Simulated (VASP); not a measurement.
# CdH2: band edges, masses and strain, part 4 of 11

Aim: the gap of CdH2, the masses at its band edges and their response to strain. The cell is generated by rule, not measured, and may not be a known phase.

VASP 6.6.1, plane waves and PAW; the level of theory is named at each step.

So far, least gap on mesh and path (eV): step 3 (bands on a dense mesh, PBE) 1.32; step 5 (bands with spin-orbit coupling, PBE, spin-orbit coupling) 1.33.

The structure was built from a prototype and need not be the compound's stable phase.

## Step 7: Dielectric tensor, Born charges and zone-centre modes

This step: PBE; plane waves and PAW (Cd, H); invented cell (VASP 6.6.1).

Perturbation theory gives the screening, the Born charges and the zone-centre modes; it wants a tight threshold.

File INCAR:

```
SYSTEM = CdH2
PREC = Accurate
ENCUT = 400
EDIFF = 1E-08
NELM = 100
ISMEAR = 0
SIGMA = 0.02
LREAL = .FALSE.
ALGO = Normal
GGA = PE
NBANDS = 13
LORBIT = 11
LWAVE = .FALSE.
LCHARG = .FALSE.
KPAR = 4
IBRION = 8
LEPSILON = .TRUE.
```

File POSCAR:

```
CdH2
1.0
    3.3234005750      0.0000000000      0.0000000000
   -1.6617002870      2.8781493250      0.0000000000
    0.0000000000      0.0000000000      5.6135500000
Cd H
1 2
Direct
    0.0000000000      0.0000000000      0.0000000000
    0.3333333330      0.6666666670      0.1689367842
    0.6666666670      0.3333333330      0.8310632158
```

File KPOINTS:

```
Automatic mesh
0
Gamma
14 14 8
0 0 0
```

Potentials, in the order of the species: Cd and H (PBE family, release 64).

The run is started by

```
> mpirun -np 4 vasp_std
```

The program printed:

```text
[... set-up lines as in an earlier step ...]
 entering main loop
       N       E                     dE             d eps       ncg     rms          rms(c)
DAV:   1     0.630564332664E+02    0.63056E+02   -0.59276E+03  4477   0.757E+02
DAV:   2    -0.501858232898E+01   -0.68075E+02   -0.65108E+02  5073   0.219E+02
DAV:   3    -0.686188260864E+01   -0.18433E+01   -0.18415E+01  5088   0.395E+01
DAV:   4    -0.686687456058E+01   -0.49920E-02   -0.49918E-02  5003   0.209E+00
DAV:   5    -0.686690859630E+01   -0.34036E-04   -0.34036E-04  5143   0.150E-01    0.685E+00
DAV:   6    -0.632466153187E+01    0.54225E+00   -0.70708E-01  5878   0.107E+01    0.514E+00
DAV:   7    -0.622326443054E+01    0.10140E+00   -0.34832E-01  4573   0.395E+00    0.170E+00
DAV:   8    -0.622632598031E+01   -0.30615E-02   -0.42618E-02  4768   0.249E+00    0.254E-01
DAV:   9    -0.622678303173E+01   -0.45705E-03   -0.12379E-03  5003   0.452E-01    0.139E-01
DAV:  10    -0.622711008222E+01   -0.32705E-03   -0.30861E-04  4873   0.158E-01    0.197E-02
DAV:  11    -0.622712258983E+01   -0.12508E-04   -0.15099E-05  5078   0.316E-02    0.159E-02
DAV:  12    -0.622712339641E+01   -0.80658E-06   -0.24634E-06  4818   0.154E-02    0.218E-03
DAV:  13    -0.622712343936E+01   -0.42947E-07   -0.17108E-07  5128   0.362E-03    0.197E-03
DAV:  14    -0.622712345780E+01   -0.18439E-07   -0.41511E-08  4663   0.152E-03    0.282E-04
DAV:  15    -0.622712345799E+01   -0.18599E-09   -0.18300E-09  3529   0.459E-04
   1 F= -.62271235E+01 E0= -.62271235E+01  d E =-.466203E-13
 Linear response reoptimize wavefunctions to high precision
DAV:   1    -0.622712346099E+01   -0.30072E-08   -0.46282E-10  4061   0.174E-04
DAV:   2    -0.622712346101E+01   -0.15007E-10   -0.14898E-11  2334   0.304E-05
 Linear response G [H, r] |phi>, progress :
  Direction:   1
       N       E                     dE             d eps       ncg     rms
RMM:   1    -0.601746356684E+02   -0.60175E+02    0.29500E+01  7121   0.603E+01
RMM:   2    -0.624011037658E+02   -0.22265E+01   -0.27427E+00  7104   0.121E+01
RMM:   3    -0.623986968803E+02    0.24069E-02   -0.31370E-02  7510   0.881E-01
RMM:   4    -0.623983690172E+02    0.32786E-03   -0.60583E-04  7747   0.105E-01
RMM:   5    -0.623983605294E+02    0.84878E-05   -0.23565E-05  7809   0.180E-02
RMM:   6    -0.623983602078E+02    0.32155E-06   -0.11090E-06  7854   0.331E-03
RMM:   7    -0.623983601935E+02    0.14380E-07   -0.58249E-08  6046   0.680E-04
RMM:   8    -0.623983601923E+02    0.12005E-08    0.89371E-09  5263   0.173E-04
 Linear response G [H, r] |phi>, progress :
  Direction:   2
       N       E                     dE             d eps       ncg     rms
RMM:   1    -0.606122179204E+02   -0.60612E+02    0.12149E+01  6926   0.580E+01
RMM:   2    -0.629112557489E+02   -0.22990E+01   -0.19228E+00  7132   0.109E+01
RMM:   3    -0.629125767226E+02   -0.13210E-02   -0.21165E-02  7527   0.776E-01
RMM:   4    -0.629124714851E+02    0.10524E-03   -0.34661E-04  7717   0.870E-02
RMM:   5    -0.629124664297E+02    0.50554E-05   -0.11839E-05  7826   0.138E-02
RMM:   6    -0.629124662063E+02    0.22337E-06   -0.51323E-07  7840   0.238E-03
RMM:   7    -0.629124661986E+02    0.76364E-08   -0.59104E-08  6084   0.445E-04
 Linear response G [H, r] |phi>, progress :
  Direction:   3
       N       E                     dE             d eps       ncg     rms
RMM:   1    -0.631742302755E+02   -0.63174E+02    0.92594E+00  6249   0.546E+01
RMM:   2    -0.630334389295E+02    0.14079E+00   -0.17767E+00  6985   0.983E+00
RMM:   3    -0.630105444294E+02    0.22895E-01   -0.19338E-02  7707   0.769E-01
RMM:   4    -0.630104217177E+02    0.12271E-03   -0.28491E-04  7991   0.928E-02
RMM:   5    -0.630104188660E+02    0.28516E-05   -0.49320E-06  8179   0.106E-02
RMM:   6    -0.630104188285E+02    0.37592E-07   -0.10115E-07  8131   0.139E-03
RMM:   7    -0.630104188277E+02    0.73112E-09   -0.35051E-09  6543   0.207E-04
 Linear response to external field (no local field effect), progress :
  Direction:   1
       N       E                     dE             d eps       ncg     rms          rms(c)
RMM:   1    -0.100759485638E+01   -0.10076E+01   -0.46537E+00  8920   0.274E+00
RMM:   2    -0.106314900276E+01   -0.55554E-01   -0.13758E-02  6949   0.544E-01
RMM:   3    -0.106317061812E+01   -0.21615E-04   -0.63977E-05  7066   0.402E-02
RMM:   4    -0.106317079708E+01   -0.17896E-06   -0.58043E-07  7174   0.395E-03
RMM:   5    -0.106317080383E+01   -0.67538E-08   -0.11788E-08  6423   0.514E-04
 change of polarisation eV/A/(eV/A) component  1 :     2.126     0.218    -0.073
 dielectric tensor                  component  1 :     8.166     0.734    -0.246
 Linear response to external field (no local field effect), progress :
  Direction:   2
       N       E                     dE             d eps       ncg     rms          rms(c)
RMM:   1    -0.801427960061E+00   -0.80143E+00   -0.32065E+00  8897   0.268E+00
RMM:   2    -0.839004832560E+00   -0.37577E-01   -0.10801E-02  6973   0.524E-01
RMM:   3    -0.839027187221E+00   -0.22355E-04   -0.44048E-05  7119   0.372E-02
RMM:   4    -0.839027325389E+00   -0.13817E-06   -0.46341E-07  7229   0.374E-03
RMM:   5    -0.839027331567E+00   -0.61779E-08   -0.12422E-08  6560   0.505E-04
 change of polarisation eV/A/(eV/A) component  2 :     0.218     1.678    -0.135
 dielectric tensor                  component  2 :     0.734     6.655    -0.455
 Linear response to external field (no local field effect), progress :
  Direction:   3
       N       E                     dE             d eps       ncg     rms          rms(c)
RMM:   1    -0.289550355075E+00   -0.28955E+00   -0.42509E-01  8545   0.233E+00
RMM:   2    -0.294776836263E+00   -0.52265E-02   -0.39935E-03  7022   0.427E-01
RMM:   3    -0.294791763465E+00   -0.14927E-04   -0.23639E-05  7118   0.312E-02
RMM:   4    -0.294791941919E+00   -0.17845E-06   -0.53037E-07  7264   0.347E-03
RMM:   5    -0.294791947012E+00   -0.50927E-08   -0.20982E-08  6704   0.514E-04
 change of polarisation eV/A/(eV/A) component  3 :    -0.073    -0.135     0.590
 dielectric tensor                  component  3 :    -0.246    -0.455     2.987
 Linear response to external field, progress :
  Direction:   1
       N       E                     dE             d eps       ncg     rms          rms(c)
RMM:   1    -0.906990310241E+00   -0.90699E+00   -0.39549E+00 22632   0.269E+00
RMM:   2    -0.951077773749E+00   -0.44087E-01   -0.12376E-02 17747   0.527E-01    0.880E-01
RMM:   3    -0.949446174002E+00    0.16316E-02   -0.42546E-03 17628   0.446E-01    0.540E-01
RMM:   4    -0.990311582262E+00   -0.40865E-01   -0.87743E-03 17543   0.639E-01    0.648E-02
[...]
RMM:   3    -0.949447071586E+00    0.16304E-02   -0.42580E-03 17765   0.446E-01    0.540E-01
RMM:   4    -0.990308845273E+00   -0.40862E-01   -0.88054E-03 17736   0.639E-01    0.648E-02
RMM:   5    -0.995397227044E+00   -0.50884E-02   -0.34694E-04 17165   0.127E-01    0.155E-02
RMM:   6    -0.996895661671E+00   -0.14984E-02   -0.24444E-05 18247   0.303E-02    0.676E-03
RMM:   7    -0.997277063400E+00   -0.38140E-03   -0.38824E-06 16787   0.119E-02    0.819E-04
RMM:   8    -0.997322458088E+00   -0.45395E-04   -0.99612E-08 18115   0.186E-03    0.435E-04
RMM:   9    -0.997304814410E+00    0.17644E-04   -0.63833E-08 18626   0.951E-04    0.114E-04
RMM:  10    -0.997310948171E+00   -0.61338E-05   -0.95481E-08 14186   0.984E-05    0.552E-05
RMM:  11    -0.997311470375E+00   -0.52220E-06   -0.33505E-10 14554   0.945E-05    0.109E-05
RMM:  12    -0.997311283789E+00    0.18659E-06    0.00000E+00  7154   0.192E-05    0.268E-06
 change of polarisation eV/A/(eV/A) component  2 :    -0.024     1.877     0.000
 dielectric tensor                  component  2 :    -0.080     7.326     0.000
 Linear response to external field, progress :
  Direction:   3
       N       E                     dE             d eps       ncg     rms          rms(c)
RMM:   1    -0.289550355075E+00   -0.28955E+00   -0.42509E-01  8545   0.233E+00
RMM:   2    -0.294776836263E+00   -0.52265E-02   -0.39935E-03  7020   0.427E-01    0.998E-01
RMM:   3    -0.202897253798E+00    0.91880E-01   -0.37469E-02  6217   0.133E+00    0.361E-01
RMM:   4    -0.193913724325E+00    0.89835E-02   -0.21422E-02  6519   0.956E-01    0.206E-01
RMM:   5    -0.204700807872E+00   -0.10787E-01   -0.23958E-03  6566   0.293E-01    0.414E-02
RMM:   6    -0.207463991883E+00   -0.27632E-02   -0.11840E-04  7057   0.676E-02    0.163E-02
RMM:   7    -0.208421812403E+00   -0.95782E-03   -0.31078E-05  7072   0.346E-02    0.775E-03
RMM:   8    -0.208545987061E+00   -0.12417E-03   -0.42281E-06  7064   0.134E-02    0.727E-04
RMM:   9    -0.208549301046E+00   -0.33140E-05   -0.10677E-07  7235   0.239E-03    0.397E-04
RMM:  10    -0.208553762678E+00   -0.44616E-05   -0.29068E-08  7185   0.891E-04    0.519E-05
RMM:  11    -0.208553194190E+00    0.56849E-06   -0.22066E-09  6394   0.176E-04    0.528E-05
RMM:  12    -0.208552000242E+00    0.11939E-05   -0.18913E-10  4283   0.700E-05    0.499E-06
 change of polarisation eV/A/(eV/A) component  3 :    -0.092    -0.109     0.364
 dielectric tensor                  component  3 :    -0.310    -0.368     2.225
 Linear response DOF=           4
 Linear response progress:
  Degree of freedom:   1/  4
       N       E                     dE             d eps       ncg     rms          rms(c)
RMM:   1    -0.425700248200E+00   -0.42570E+00   -0.23058E-01 17347   0.364E+00
RMM:   2    -0.426598624076E+00   -0.89838E-03   -0.16278E-03 17059   0.320E-01    0.674E-02
RMM:   3    -0.426230067914E+00    0.36856E-03   -0.91772E-05 18846   0.721E-02    0.335E-02
RMM:   4    -0.425866644477E+00    0.36342E-03   -0.26159E-05 18502   0.398E-02    0.984E-03
RMM:   5    -0.425733776378E+00    0.13287E-03   -0.13993E-06 18839   0.104E-02    0.276E-03
RMM:   6    -0.425739334999E+00   -0.55586E-05   -0.23595E-07 19184   0.353E-03    0.394E-04
RMM:   7    -0.425743970454E+00   -0.46355E-05   -0.13252E-08 19151   0.752E-04    0.107E-04
RMM:   8    -0.425743537583E+00    0.43287E-06   -0.32011E-09 20294   0.115E-04    0.496E-05
RMM:   9    -0.425743151946E+00    0.38564E-06   -0.50899E-09 18001   0.714E-05    0.639E-06
RMM:  10    -0.425743048450E+00    0.10350E-06    0.12625E-09 20379   0.127E-05    0.288E-06
RMM:  11    -0.425743096748E+00   -0.48298E-07   -0.22964E-09 17329   0.413E-06    0.981E-07
RMM:  12    -0.425743104423E+00   -0.76754E-08    0.66089E-10 13228   0.134E-06    0.317E-07
 first order change of Fermi-energy   0.36436E-05
 force on displaced ion       1 direction 1 :  -0.072   0.000   0.000
 Born effective charge ion    1 direction 1 :   2.903   0.000   0.000
 Linear response progress:
  Degree of freedom:   2/  4
       N       E                     dE             d eps       ncg     rms          rms(c)
RMM:   1    -0.445545528982E+00   -0.44555E+00   -0.22704E-01  6887   0.365E+00
RMM:   2    -0.446379986081E+00   -0.83446E-03   -0.21964E-03  6611   0.375E-01    0.614E-02
RMM:   3    -0.445611400293E+00    0.76859E-03   -0.51720E-05  7086   0.550E-02    0.357E-02
RMM:   4    -0.444828317861E+00    0.78308E-03   -0.29189E-05  6992   0.393E-02    0.112E-02
RMM:   5    -0.444688173167E+00    0.14014E-03   -0.39192E-06  7082   0.146E-02    0.290E-03
RMM:   6    -0.444700063506E+00   -0.11890E-04   -0.11622E-07  6608   0.189E-03    0.194E-03
RMM:   7    -0.444741699661E+00   -0.41636E-04   -0.33786E-07  6975   0.350E-03    0.478E-04
RMM:   8    -0.444739585112E+00    0.21145E-05   -0.82157E-09  7226   0.612E-04    0.934E-05
RMM:   9    -0.444738759084E+00    0.82603E-06   -0.60300E-10  7446   0.184E-04    0.803E-05
RMM:  10    -0.444739186178E+00   -0.42709E-06   -0.21742E-10  7523   0.108E-04    0.708E-06
RMM:  11    -0.444739070218E+00    0.11596E-06    0.64287E-12  7502   0.131E-05    0.269E-06
RMM:  12    -0.444739089410E+00   -0.19192E-07    0.18886E-11  7348   0.727E-06    0.146E-06
RMM:  13    -0.444739083680E+00    0.57297E-08    0.32751E-11  6170   0.218E-06    0.221E-07
 first order change of Fermi-energy  -0.32951E-04
 force on displaced ion       1 direction 3 :  -0.000   0.000  -3.833
 Born effective charge ion    1 direction 3 :  -0.000  -0.000   0.646
 Linear response progress:
  Degree of freedom:   3/  4
       N       E                     dE             d eps       ncg     rms          rms(c)
RMM:   1    -0.157589605524E-01   -0.15759E-01   -0.45059E-03 43475   0.546E-01
RMM:   2    -0.155716823640E-01    0.18728E-03   -0.29094E-04 31320   0.118E-01    0.956E-02
RMM:   3    -0.159388399444E-01   -0.36716E-03   -0.47474E-05 32146   0.446E-02    0.540E-02
RMM:   4    -0.166281848687E-01   -0.68934E-03   -0.58080E-05 31924   0.488E-02    0.655E-03
RMM:   5    -0.166977439929E-01   -0.69559E-04   -0.13685E-06 33414   0.879E-03    0.875E-04
RMM:   6    -0.166937861186E-01    0.39579E-05   -0.17731E-08 34015   0.954E-04    0.349E-04
RMM:   7    -0.166961300677E-01   -0.23439E-05   -0.92251E-09 33406   0.641E-04    0.707E-05
RMM:   8    -0.166966966720E-01   -0.56660E-06   -0.68278E-10 34341   0.107E-04    0.382E-05
RMM:   9    -0.166966948839E-01    0.17881E-08   -0.76315E-10 32691   0.611E-05    0.424E-06
 first order change of Fermi-energy   0.47700E-05
 force on displaced ion       2 direction 1 :  -1.166   0.000  -0.000
 Born effective charge ion    2 direction 1 :  -1.449  -0.000  -0.000
 Linear response progress:
  Degree of freedom:   4/  4
       N       E                     dE             d eps       ncg     rms          rms(c)
RMM:   1    -0.158567965631E-01   -0.15857E-01   -0.56861E-03  8299   0.498E-01
RMM:   2    -0.156265517790E-01    0.23024E-03   -0.18693E-04  6846   0.879E-02    0.862E-02
RMM:   3    -0.159099473517E-01   -0.28340E-03   -0.22259E-05  7088   0.279E-02    0.493E-02
RMM:   4    -0.164059622362E-01   -0.49601E-03   -0.30020E-05  7142   0.306E-02    0.492E-03
RMM:   5    -0.164494569764E-01   -0.43495E-04   -0.63472E-07  7105   0.494E-03    0.140E-03
RMM:   6    -0.164509088291E-01   -0.14519E-05   -0.94986E-08  7046   0.223E-03    0.367E-04
RMM:   7    -0.164533477786E-01   -0.24389E-05   -0.46541E-09  6446   0.476E-04    0.206E-04
RMM:   8    -0.164520370662E-01    0.13107E-05   -0.24578E-09  7086   0.371E-04    0.485E-05
RMM:   9    -0.164519816960E-01    0.55370E-07   -0.75645E-11  6436   0.971E-05    0.163E-05
RMM:  10    -0.164519047630E-01    0.76933E-07    0.72711E-11  7277   0.300E-05    0.632E-06
RMM:  11    -0.164518885291E-01    0.16234E-07    0.86128E-12  7298   0.129E-05    0.180E-06
RMM:  12    -0.164518845024E-01    0.40267E-08    0.33274E-12  6271   0.377E-06    0.498E-07
 first order change of Fermi-energy  -0.11386E+01
 force on displaced ion       2 direction 3 :   0.000  -0.000  -2.435
 Born effective charge ion    2 direction 3 :   0.000  -0.000  -0.322
 Born effective charges drift removed
 Linear response finished
```

Elapsed: 6.7 min, on 4 MPI ranks of AMD EPYC 7R43, shared host; peak memory 3.4 GiB.

(Continued in part 5 of 11.)

[Lines on the potential files, build, host, timing and source positions are cut from VASP's logs without a mark.]

[Logs are printed without paths, hosts, clocks, repeated set-up lines and the standing remarks that a program may print on its own settings, such as how far it seeks lower states.]

[Hosts, paths, dates, database ids (printed as entryN), source tags and the programs' standing remarks are cut or masked in the printed files.]

[In band tables of VASP the shares of atoms and orbitals are scaled to a sum of 1 inside the atoms' spheres.]
